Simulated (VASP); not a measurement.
NaLaMnMoO6: relaxation of cell and atoms with PBE

NaLaMnMoO6:

```
Na La Mn Mo O
1.0
     0.00000    4.08989    4.08989
     4.08989    0.00000    4.08989
     4.08989    4.08989    0.00000
Na La Mn Mo O
1 1 1 1 6
Cartesian
  6.1348 6.1348 6.1348
  0.0000 0.0000 0.0000
  2.0449 2.0449 2.0449
  4.0899 4.0899 4.0899
  2.2248 4.0899 4.0899
  5.9550 4.0899 4.0899
  4.0899 5.9550 4.0899
  4.0899 2.2248 4.0899
  4.0899 4.0899 5.9550
  4.0899 4.0899 2.2248
```

The cell was built by a generator and needn't be a form met in nature.

```json
{"Program": "VASP 6.6.1", "Task": "relaxation of cell and atoms", "Functional": "PBE", "Potentials or basis": "VASP PAW PBE potentials, release 64 (Na_pv, La, Mn_pv, Mo_sv, O)", "Cutoff": "520 eV", "k mesh": "3 × 3 × 3", "Occupations": "gaussian, width 0.15 eV", "Spin": "collinear spin, ferromagnetic start", "Starting moments": "[0.0, 0.0, 4.0, 1.0, 0.0, 0.0, 0.0, 0.0, 0.0, 0.0] μB", "Further INCAR settings": "PREC = Normal; LREAL = Auto; ALGO = Fast; EDIFF = 0.0001; IBRION = 2; EDIFFG = -0.08; NSW = 24; ISIF = 3"}
```

* Relaxed volume: 15.29 Å³/atom
* Relaxed cell: a = 6.002 Å, b = 6.002 Å, c = 6.002 Å, α = 60.00°, β = 60.00°, γ = 60.00°
* Space group after relaxing (to 0.05 Å): F-43m (No. 216)
* Energy gained by relaxing: 80.7 meV/atom
* Ionic steps: 6
* Pressure after relaxing: 0.0 GPa
* Largest force after relaxing: 0.028 eV/Å
* Band gap on the k mesh: 0.32 eV, direct
* Net moment: -5.01 μB per cell
* Site moments: Na +0.00; La +0.00; Mn -4.55; Mo -0.00; O -0.03 μB
* Valence electrons inside the program's atomic spheres: Na 5.98; La 8.76; Mn 11.01; Mo 12.32; O 5.01

Forces in eV/Å, atoms in the order of the input:
```
Na   0.000  0.000  0.000
La   0.000  0.000  0.000
Mn   0.000  0.000  0.000
Mo   0.000  0.000  0.000
O   -0.028  0.000  0.000
O    0.028  0.000  0.000
O    0.000  0.028  0.000
O    0.000 -0.028  0.000
O    0.000  0.000  0.028
O    0.000  0.000 -0.028
```

Step by step:
| step | energy change (eV) | largest force (eV/Å) | pressure (GPa) | volume (Å³) |
| --- | --- | --- | --- | --- |
| 1 | 0.0000 | 0.2155 | 17.90 | 136.82 |
| 2 | 0.0779 | 1.7039 | -12.76 | 169.39 |
| 3 | -0.7395 | 0.9157 | 0.01 | 151.57 |
| 4 | -0.7401 | 0.9059 | 0.21 | 151.26 |
| 5 | -0.7821 | 0.5850 | 0.00 | 153.87 |
| 6 | -0.8066 | 0.0279 | -0.02 | 152.89 |

Final structure:
```
CELL_PARAMETERS angstrom
0.00000 4.24406 4.24406
4.24406 0.00000 4.24406
4.24406 4.24406 0.00000
ATOMIC_POSITIONS crystal
Na 0.75000 0.75000 0.75000
La 0.00000 0.00000 0.00000
Mn 0.25000 0.25000 0.25000
Mo 0.50000 0.50000 0.50000
O 0.72581 0.27419 0.27419
O 0.27419 0.72581 0.72581
O 0.72581 0.27419 0.72581
O 0.27419 0.72581 0.27419
O 0.72581 0.72581 0.27419
O 0.27419 0.27419 0.72581
```

Levels at points of the mesh, in eV from the valence-band top:
Spin up:
```csv
k point,band 35,band 36,band 37,band 38,band 39,band 40,band 41,band 42
"(0.00, 0.00, 0.00)",-0.53,0.00,0.00,0.00,1.09,1.09,1.09,1.22
```
Spin down:
```csv
k point,band 40,band 41,band 42,band 43,band 44,band 45,band 46,band 47
"(0.00, 0.00, 0.00)",-0.55,-0.05,-0.05,-0.05,0.32,1.95,1.95,1.95
```

It took 2.9 min on 4 MPI ranks on Intel(R) Xeon(R) Platinum 8375C CPU @ 2.90GHz (Ice Lake), on a shared host, peak memory 0.16 GiB a rank.

Caveat: the k mesh is coarse (spacing up to 0.44 Å⁻¹), so the values aren't converged; spin-orbit coupling is left out, which moves the levels of the heavy elements; a cell with one magnetic atom can't hold antiferromagnetic order, which such compounds often take; the relaxation stopped at a loose force limit of 0.08 eV/Å, so its end isn't a converged minimum. PBE gaps usually lie below the measured ones, often by a third to a half.
